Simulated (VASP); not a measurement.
Method: r2SCAN+rVV10, VASP's PBE PAW potentials (set 64) (plane waves; VASP).

VASP input:

INCAR:
```
ENCUT=520   ! plane-wave cut-off (eV)
ISMEAR=0
NELM=100   ! most electronic steps
SYSTEM=Li2S
LUSE_VDW=.True.
CPARAM=0.0093
LWAVE=.False.
LMIXTAU=.True.
ALGO=Normal   ! blocked Davidson
ISIF=2   ! forces and stress, cell fixed
LASPH=.True.   ! aspherical one-centre terms
EDIFF=1E-7
SIGMA=0.05   ! width (eV)
METAGGA=R2SCAN
LREAL=.False.
BPARAM=11.95
LCHARG=.False.
PREC=Accurate
```

KPOINTS:
```
Automatic mesh
0
Gamma
7 7 7
0 0 0
```

**POSCAR**
```
Li2S
1
    0.0000000000     2.7733669256     2.7733669256
    2.7733669256     0.0000000000     2.7733669256
    2.7733669256     2.7733669256     0.0000000000
Li S
2 1
Direct
  0.2500000000   0.2500000000   0.2500000000
  0.7500000000   0.7500000000   0.7500000000
  0.0000000000   1.0000000000   0.0000000000
```

POTCAR, in this order: Li_sv S (PBE.64 set). Program: vasp_std.

The resulting files:

### OUTCAR
```
 ion  position               nearest neighbor table
   1  0.250  0.250  0.250-   3 2.40   3 2.40   3 2.40   3 2.40
   2  0.750  0.750  0.750-   3 2.40   3 2.40   3 2.40   3 2.40
   3  0.000  0.000  0.000-   2 2.40   2 2.40   2 2.40   1 2.40   2 2.40   1 2.40   1 2.40   1 2.40
  LATTYP: Found a face centered cubic cell.
 ALAT       =     5.5467338512
 Subroutine PRICEL returns:
 Original cell was already a primitive cell.
 Subroutine GETGRP returns: Found 48 space group operations
The static configuration has the point symmetry O_h .
The dynamic configuration has the point symmetry O_h .
 Subroutine INISYM returns: Found 48 space group operations
 Subroutine IBZKPT returns following result:
 Found     20 irreducible k-points:

 Following reciprocal coordinates:
            Coordinates               Weight
  0.000000  0.000000  0.000000      1.000000
  0.142857  0.000000  0.000000      8.000000
  0.285714  0.000000  0.000000      8.000000
  0.428571  0.000000  0.000000      8.000000
  0.142857  0.142857  0.000000      6.000000
  0.285714  0.142857  0.000000     24.000000
  0.428571  0.142857  0.000000     24.000000
 -0.428571  0.142857  0.000000     24.000000
 -0.285714  0.142857  0.000000     24.000000
 -0.142857  0.142857  0.000000     12.000000
  0.285714  0.285714  0.000000      6.000000
  0.428571  0.285714  0.000000     24.000000
 -0.428571  0.285714  0.000000     24.000000
 -0.285714  0.285714  0.000000     12.000000
  0.428571  0.428571  0.000000      6.000000
 -0.428571  0.428571  0.000000     12.000000
  0.428571  0.285714  0.142857     24.000000
 -0.428571  0.285714  0.142857     48.000000
 -0.428571  0.428571  0.142857     24.000000
 -0.285714  0.428571  0.142857     24.000000
   k-points           NKPTS =     20   k-points in BZ     NKDIM =     20   number of bands    NBANDS=     10
   number of dos      NEDOS =    301   number of ions     NIONS =      3
   total plane-waves  NPLWV =  27000
   dimension x,y,z NGX =    30 NGY =   30 NGZ =   30
   dimension x,y,z NGXF=    60 NGYF=   60 NGZF=   60
   ions per type =               2   1
   PREC   = accura    normal or accurate (medium, high low for compatibility)
   ISTART =      0    job   : 0-new  1-cont  2-samecut
   ICHARG =      2    charge: 1-file 2-atom 10-const
   ISPIN  =      1    spin polarized calculation?
   LNONCOLLINEAR =      F non collinear calculations
   LSORBIT =      F    spin-orbit coupling
   INIWAV =      1    electr: 0-lowe 1-rand  2-diag
   ENCUT  =  520.0 eV  38.22 Ry    6.18 a.u.   7.29  7.29  7.29*2*pi/ulx,y,z
   NELM   =    100;   NELMIN=  2; NELMDL= -5     # of ELM steps
   EDIFF  = 0.1E-06   stopping-criterion for ELM
   LREAL  =      F    real-space projection
   NLSPLINE    = F    spline interpolate recip. space projectors
   LMAXMIX     =    2 max onsite mixed and CHGCAR
   VOSKOWN=      0    Vosko Wilk Nusair interpolation
   EDIFFG = 0.1E-05   stopping-criterion for IOM
   NSW    =      0    number of steps for IOM
   NBLOCK =      1;   KBLOCK =      1    inner block; outer block
   IBRION =     -1    ionic relax: 0-MD 1-quasi-New 2-CG
   NFREE  =      0    steps in history (QN), initial steepest desc. (CG)
   ISIF   =      2    stress and relaxation
   ISYM   =      2    0-nonsym 1-usesym 2-fastsym
   TEIN   =    0.0    initial temperature
   TEBEG  =    0.0;   TEEND  =   0.0 temperature during run
   SMASS  =  -3.00    Nose mass-parameter (am)
   PSTRESS=    0.0 pullay stress
   NELECT =      12.0000    total number of electrons
   EFERMI =   0.00;   METHOD = LEGACY
   ISMEAR =     0;   SIGMA  =   0.05  broadening in eV -4-tet -1-fermi 0-gaus
   IALGO  =     38    algorithm
   LDIAG  =      T    sub-space diagonalisation (order eigenvalues)
   IMIX   =      4    mixing-type and parameters
     AMIX     =   0.40;   BMIX     =  1.00
...
```

**OSZICAR**
```
       N       E                     dE             d eps       ncg     rms          rms(c)
DAV:   1     0.363231760893E+02    0.36323E+02   -0.59552E+03   400   0.120E+03
DAV:   2    -0.121366806299E+02   -0.48460E+02   -0.46800E+02   476   0.212E+02
DAV:   3    -0.187946914818E+02   -0.66580E+01   -0.66338E+01   700   0.613E+01
DAV:   4    -0.190849541354E+02   -0.29026E+00   -0.28986E+00   596   0.146E+01
DAV:   5    -0.190891074879E+02   -0.41534E-02   -0.41529E-02   634   0.171E+00    0.426E+00
DAV:   6    -0.169400172644E+02    0.21491E+01   -0.80310E-01   588   0.783E+00    0.440E+00
DAV:   7    -0.168630739018E+02    0.76943E-01   -0.32155E-01   462   0.641E+00    0.150E+00
DAV:   8    -0.177995781542E+02   -0.93650E+00   -0.44586E-01   496   0.580E+00    0.118E+00
DAV:   9    -0.169643783113E+02    0.83520E+00   -0.18911E-01   420   0.520E+00    0.702E-01
DAV:  10    -0.167266704684E+02    0.23771E+00   -0.16814E-01   472   0.551E+00    0.183E-01
DAV:  11    -0.167267709944E+02   -0.10053E-03   -0.34080E-03   534   0.789E-01    0.190E-01
DAV:  12    -0.170081870597E+02   -0.28142E+00   -0.10149E-01   404   0.477E+00    0.293E-01
DAV:  13    -0.170149547787E+02   -0.67677E-02   -0.14469E-02   406   0.177E+00    0.398E-01
DAV:  14    -0.169956796995E+02    0.19275E-01   -0.46784E-03   404   0.105E+00    0.515E-01
DAV:  15    -0.169941467983E+02    0.15329E-02   -0.40587E-04   590   0.267E-01    0.425E-01
DAV:  16    -0.169942095299E+02   -0.62732E-04   -0.12622E-05   518   0.434E-02    0.420E-01
DAV:  17    -0.170160172244E+02   -0.21808E-01   -0.13511E-02   400   0.157E+00    0.270E-01
DAV:  18    -0.170146781947E+02    0.13390E-02   -0.99867E-04   452   0.351E-01    0.372E-01
DAV:  19    -0.170148958057E+02   -0.21761E-03   -0.36978E-05   508   0.765E-02    0.369E-01
DAV:  20    -0.170285569694E+02   -0.13661E-01   -0.65657E-03   400   0.853E-01    0.274E-01
DAV:  21    -0.170291362196E+02   -0.57925E-03   -0.54215E-04   480   0.265E-01    0.360E-01
DAV:  22    -0.170292044968E+02   -0.68277E-04   -0.59290E-05   428   0.108E-01    0.397E-01
DAV:  23    -0.170297058720E+02   -0.50138E-03   -0.67150E-04   404   0.314E-01    0.305E-01
DAV:  24    -0.170302682352E+02   -0.56236E-03   -0.28290E-04   406   0.253E-01    0.122E-01
DAV:  25    -0.170304448166E+02   -0.17658E-03   -0.93013E-05   404   0.137E-01    0.361E-02
DAV:  26    -0.170304152207E+02    0.29596E-04   -0.24417E-05   456   0.777E-02    0.190E-02
DAV:  27    -0.170304214605E+02   -0.62398E-05   -0.17387E-05   408   0.631E-02    0.164E-02
DAV:  28    -0.170304035440E+02    0.17916E-04   -0.28697E-06   622   0.269E-02    0.110E-02
DAV:  29    -0.170303819861E+02    0.21558E-04   -0.29515E-06   458   0.215E-02    0.421E-03
DAV:  30    -0.170303804081E+02    0.15780E-05   -0.62328E-07   568   0.806E-03    0.436E-03
DAV:  31    -0.170303751128E+02    0.52953E-05   -0.24170E-07   510   0.641E-03    0.279E-03
DAV:  32    -0.170303692875E+02    0.58253E-05   -0.19077E-07   502   0.542E-03    0.999E-04
DAV:  33    -0.170303685532E+02    0.73434E-06   -0.99123E-09   204   0.128E-03    0.896E-04
DAV:  34    -0.170303683120E+02    0.24114E-06   -0.56574E-09   206   0.921E-04    0.768E-04
DAV:  35    -0.170303682853E+02    0.26681E-07   -0.32084E-09   206   0.624E-04
   1 F= -.17030368E+02 E0= -.17030368E+02  d E =-.102565E-27
```

File OUTCAR:
```
------------------------ aborting loop because EDIFF is reached ----------------------------------------
  FORCE on cell =-STRESS in cart. coord.  units (eV):
  Direction    XX          YY          ZZ          XY          YZ          ZX
  --------------------------------------------------------------------------------------
  Total        0.8171748      0.8171748      0.8171748      0.0000000      0.0000000      0.0000000
  in kB       30.6883501     30.6883501     30.6883501      0.0000000      0.0000000      0.0000000
  external PRESSURE =      30.6883501 kB  Pullay stress =       0.0000000 kB
  volume of cell :       42.66
      direct lattice vectors                 reciprocal lattice vectors
     0.000000000  2.773366926  2.773366926    -0.180286278  0.180286278  0.180286278
     2.773366926  0.000000000  2.773366926     0.180286278 -0.180286278  0.180286278
     2.773366926  2.773366926  0.000000000     0.180286278  0.180286278 -0.180286278
 POSITION                                       TOTAL-FORCE (eV/Angst)
 -----------------------------------------------------------------------------------
      1.38668      1.38668      1.38668         0.000000      0.000000      0.000000
      4.16005      4.16005      4.16005         0.000000      0.000000     -0.000000
      0.00000      0.00000      0.00000        -0.000000     -0.000000     -0.000000
 -----------------------------------------------------------------------------------
    total drift:                                0.000000     -0.000000      0.000000
  FREE ENERGIE OF THE ION-ELECTRON SYSTEM (eV)
  ---------------------------------------------------
  free  energy   TOTEN  =       -17.0303682853 eV

  energy  without entropy=      -17.0303682853  energy(sigma->0) =      -17.03036829
```
(Selected blocks of OUTCAR.)

**OUTCAR**
```
 val. band max:        1.7012697587   @ k =   0.0000   0.0000   0.0000

 cond. band min:       5.6070557333   @ k =   0.4286   0.4286   0.0000


 Fermi energy:         2.0758884175

 k-point     1 :       0.0000    0.0000    0.0000
  band No.  band energies     occupation
      1     -43.7173      2.00000
      2     -43.6602      2.00000
      3     -10.0093      2.00000
      4       1.7012      2.00000
      5       1.7012      2.00000
      6       1.7013      2.00000
      7       7.1117      0.00000
      8       8.6129      0.00000
      9       8.6129      0.00000
     10       8.6132      0.00000

 k-point     2 :       0.1429    0.0000    0.0000
  band No.  band energies     occupation
      1     -43.7142      2.00000
      2     -43.6629      2.00000
      3      -9.9246      2.00000
      4       0.8997      2.00000
      5       1.5748      2.00000
      6       1.5748      2.00000
      7       7.6220      0.00000
      8       8.9411      0.00000
      9       8.9413      0.00000
     10       9.1889      0.00000

 k-point     3 :       0.2857    0.0000    0.0000
  band No.  band energies     occupation
      1     -43.7056      2.00000
      2     -43.6702      2.00000
      3      -9.7174      2.00000
      4      -0.4609      2.00000
      5       1.3260      2.00000
      6       1.3261      2.00000
      7       8.3577      0.00000
      8       9.1962      0.00000
      9       9.1964      0.00000
     10      10.3882      0.00000

 k-point     4 :       0.4286    0.0000    0.0000
  band No.  band energies     occupation
      1     -43.6937      2.00000
      2     -43.6812      2.00000
      3      -9.5306      2.00000
      4      -1.3512      2.00000
      5       1.1532      2.00000
      6       1.1532      2.00000
      7       8.9249      0.00000
      8       8.9431      0.00000
      9       8.9432      0.00000
     10      11.0887      0.00000

 k-point     5 :       0.1429    0.1429    0.0000
...
```

The compound is Li2S in the antifluorite structure. This cell is one point of a volume scan, at 0.94 of the reference volume.
